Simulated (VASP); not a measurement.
Data:

```
CELL_PARAMETERS angstrom
      0.00000     1.70948     1.70948
      1.70948     0.00000     1.70948
      1.70948     1.70948     0.00000
ATOMIC_POSITIONS crystal
  Ni 0.00000 0.00000 0.00000
```
Starting moments (μB, in the order of the record's atoms Ni): 0.6.

Method: LDA (Ceperley-Alder, Perdew-Zunger), VASP's LDA PAW potentials (set 64) (plane waves; VASP 6.6.1). Numerical set-up: 480 eV cut-off, 22×22×22 Γ-centred mesh, first-order Methfessel-Paxton smearing of 0.10 eV, potentials Ni.

Stress in GPa, positive for a compressed cell; the cube axes lie along x, y and z, and the ions stay on their sites.

```tsv
strain	σxx	σyy	σzz
none	0.75	0.75	0.75
εzz = +0.5 %	-0.27	-0.27	-0.91
εzz = -0.5 %	1.82	1.82	2.46
εzz = +1.0 %	-1.26	-1.26	-2.53
εzz = -1.0 %	2.93	2.93	4.23
εzz = +1.5 %	-2.21	-2.21	-4.12
εzz = -1.5 %	4.08	4.08	6.05
εzz = +2.0 %	-3.11	-3.11	-5.69
εzz = -2.0 %	5.27	5.27	7.92
```

### Question
Fit C11 and C12 to these rows, and predict the stress for εzz = -3.0 %.

### Answer
Least squares on Δσ_i = −C11 ε_i − C12 (ε_j + ε_k) over all components shown gives C11 = 339 GPa and C12 = 210 GPa, and so σxx, σyy, σzz = 7.04, 7.04, 10.93 GPa. The run gave 7.83, 7.83, 11.81 GPa; the difference holds the non-linear terms and numerical noise.

Left out are shears, moved atoms, failed runs and, from the fit, strains beyond ±2.0 %.

The compound is Ni in the fcc structure. The spin order is the one that the start imposed; others were not tried in this run.
